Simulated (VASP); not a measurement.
These are PBE GGA, VASP's PBE PAW potentials (set 64) (plane waves; VASP) values and carry that method's errors.

VASP ran on this input.

File POSCAR:
```
TiSe
1
    0.0000000000     2.8781127461     2.8781127461
    2.8781127461    -0.0000000000     2.8781127461
    2.8781127461     2.8781127461     0.0000000000
Ti Se
1 1
Direct
  0.0000000000   0.0000000000   0.0000000000
  0.2500000000   0.2500000000   0.2500000000
```

### INCAR
```
! general
SYSTEM =TiSe
PREC   =Accurate
ENCUT  =400   ! plane-wave cut-off (eV)
LREAL  =.False.   ! projection in real space or not
LASPH  =.True.   ! aspherical one-centre terms

! electronic loop
EDIFF  =1E-6
NELM   =100   ! most electronic steps
ALGO   =Normal   ! blocked Davidson
LMAXMIX=4   ! l cut-off of mixed one-centre charges

! smearing
ISMEAR =1
SIGMA  =0.1   ! width (eV)

! functional
GGA    =PE

! ions
IBRION =2   ! conjugate gradients
NSW    =60
ISIF   =3   ! ions, shape and volume
EDIFFG =-0.01

! output
LWAVE  =.False.
LCHARG =.False.
```

File KPOINTS:
```
Automatic mesh
0
Gamma
10 10 10
0 0 0
```

POTCAR, in this order: Ti_sv Se (PBE.64 set). Program: vasp_std.

Output of the run:

### OUTCAR
```
 ion  position               nearest neighbor table
   1  0.000  0.000  0.000-   2 2.49   2 2.49   2 2.49   2 2.49
   2  0.250  0.250  0.250-   1 2.49   1 2.49   1 2.49   1 2.49
  LATTYP: Found a face centered cubic cell.
 ALAT       =     5.7562254922
 Subroutine PRICEL returns:
 Original cell was already a primitive cell.
 Subroutine GETGRP returns: Found 24 space group operations
The static configuration has the point symmetry T_d .
The dynamic configuration has the point symmetry T_d .
 Subroutine INISYM returns: Found 24 space group operations
 Subroutine IBZKPT returns following result:
 Found     47 irreducible k-points:

 Following reciprocal coordinates:
            Coordinates               Weight
  0.000000  0.000000  0.000000      1.000000
  0.100000  0.000000  0.000000      8.000000
  0.200000  0.000000  0.000000      8.000000
  0.300000  0.000000  0.000000      8.000000
  0.400000  0.000000  0.000000      8.000000
  0.500000  0.000000  0.000000      4.000000
  0.100000  0.100000  0.000000      6.000000
  0.200000  0.100000  0.000000     24.000000
  0.300000  0.100000  0.000000     24.000000
...
```

OSZICAR:
```
       N       E                     dE             d eps       ncg     rms          rms(c)
DAV:   1     0.130973963023E+03    0.13097E+03   -0.79212E+03  1222   0.117E+03
DAV:   2    -0.324771421249E+01   -0.13422E+03   -0.13080E+03  1302   0.322E+02
DAV:   3    -0.136288244346E+02   -0.10381E+02   -0.10253E+02  1848   0.926E+01
DAV:   4    -0.139948388483E+02   -0.36601E+00   -0.36379E+00  1583   0.161E+01
DAV:   5    -0.140123672881E+02   -0.17528E-01   -0.17517E-01  1757   0.285E+00    0.911E+00
DAV:   6    -0.126045028924E+02    0.14079E+01   -0.12431E+01  1745   0.342E+01    0.358E+00
DAV:   7    -0.125041331609E+02    0.10037E+00   -0.10860E+00  1455   0.119E+01    0.209E+00
DAV:   8    -0.125063488164E+02   -0.22157E-02   -0.72185E-02  1511   0.259E+00    0.356E-01
DAV:   9    -0.125037595774E+02    0.25892E-02   -0.16643E-02  1662   0.140E+00    0.145E-01
DAV:  10    -0.125039240482E+02   -0.16447E-03   -0.69378E-04  1397   0.276E-01    0.738E-02
DAV:  11    -0.125039732252E+02   -0.49177E-04   -0.29526E-04  1860   0.164E-01    0.378E-02
DAV:  12    -0.125039567644E+02    0.16461E-04   -0.98695E-05  1811   0.107E-01    0.410E-03
DAV:  13    -0.125039576941E+02   -0.92979E-06   -0.30392E-06  1409   0.163E-02
   1 F= -.12503958E+02 E0= -.12504142E+02  d E =-.125040E+02
       N       E                     dE             d eps       ncg     rms          rms(c)
DAV:   1    -0.125092717644E+02   -0.53150E-02   -0.10857E-01  1437   0.441E+00    0.600E-01
DAV:   2    -0.125046547496E+02    0.46170E-02   -0.35655E-02  1497   0.228E+00    0.148E-01
DAV:   3    -0.125039687680E+02    0.68598E-03   -0.30531E-03  1499   0.590E-01    0.570E-02
DAV:   4    -0.125039639345E+02    0.48335E-05   -0.81753E-04  1552   0.205E-01    0.358E-02
DAV:   5    -0.125040290144E+02   -0.65080E-04   -0.11203E-04  1878   0.693E-02    0.155E-02
DAV:   6    -0.125040397376E+02   -0.10723E-04   -0.37332E-05  1628   0.365E-02    0.103E-02
DAV:   7    -0.125040428601E+02   -0.31225E-05   -0.51636E-06  1713   0.143E-02    0.259E-03
DAV:   8    -0.125040429505E+02   -0.90373E-07   -0.15053E-07   676   0.372E-03
   2 F= -.12504043E+02 E0= -.12504235E+02  d E =-.852563E-04
       N       E                     dE             d eps       ncg     rms          rms(c)
DAV:   1    -0.125045880009E+02   -0.54514E-03   -0.10729E-02  1437   0.139E+00    0.189E-01
DAV:   2    -0.125041351800E+02    0.45282E-03   -0.35898E-03  1510   0.722E-01    0.465E-02
DAV:   3    -0.125040656720E+02    0.69508E-04   -0.30425E-04  1497   0.187E-01    0.176E-02
DAV:   4    -0.125040642883E+02    0.13837E-05   -0.80813E-05  1541   0.636E-02    0.113E-02
DAV:   5    -0.125040690364E+02   -0.47481E-05   -0.13390E-05  1885   0.229E-02    0.463E-03
DAV:   6    -0.125040691084E+02   -0.71977E-07   -0.31117E-06  1328   0.113E-02
   3 F= -.12504069E+02 E0= -.12504259E+02  d E =-.111414E-03
```

**OUTCAR**
```
------------------------ aborting loop because EDIFF is reached ----------------------------------------
  FORCE on cell =-STRESS in cart. coord.  units (eV):
  Direction    XX          YY          ZZ          XY          YZ          ZX
  --------------------------------------------------------------------------------------
  Total        0.0102591      0.0102591      0.0102591      0.0000000     -0.0000000      0.0000000
  in kB        0.3458461      0.3458461      0.3458461      0.0000000     -0.0000000      0.0000000
  external PRESSURE =       0.3458461 kB  Pullay stress =       0.0000000 kB
  volume of cell :       47.53
      direct lattice vectors                 reciprocal lattice vectors
    -0.000000000  2.874983581  2.874983581    -0.173914037  0.173914037  0.173914037
     2.874983581  0.000000000  2.874983581     0.173914037 -0.173914037  0.173914037
     2.874983581  2.874983581  0.000000000     0.173914037  0.173914037 -0.173914037
 POSITION                                       TOTAL-FORCE (eV/Angst)
 -----------------------------------------------------------------------------------
      0.00000      0.00000      0.00000        -0.000000     -0.000000     -0.000000
      1.43749      1.43749      1.43749         0.000000      0.000000      0.000000
 -----------------------------------------------------------------------------------
    total drift:                                0.000000      0.000000      0.000000
  FREE ENERGIE OF THE ION-ELECTRON SYSTEM (eV)
  ---------------------------------------------------
  free  energy   TOTEN  =       -12.5040691084 eV

  energy  without entropy=      -12.5046376324  energy(sigma->0) =      -12.50425862

 reached required accuracy - stopping structural energy minimisation
```
(Selected blocks of OUTCAR.)

### CONTCAR
```
TiSe
   1.00000000000000
    -0.0000000000000000    2.8749835807640025    2.8749835807640025
     2.8749835807640025    0.0000000000000000    2.8749835807640025
     2.8749835807640025    2.8749835807640025    0.0000000000000000
  Ti              Se
     1     1
Direct
     0.0000000000000000    0.0000000000000000    0.0000000000000000
     0.2500000000000000    0.2500000000000000    0.2500000000000000
```

The structure was generated: TiSe was put into the zinc blende type (F-43m), which need not be its known phase. This run relaxes it without spin polarisation, so a magnetic state, which could lie lower and have another volume, wasn't tried. Symmetry was kept, so distortions that lower it aren't found. The start is the result of an earlier pass.
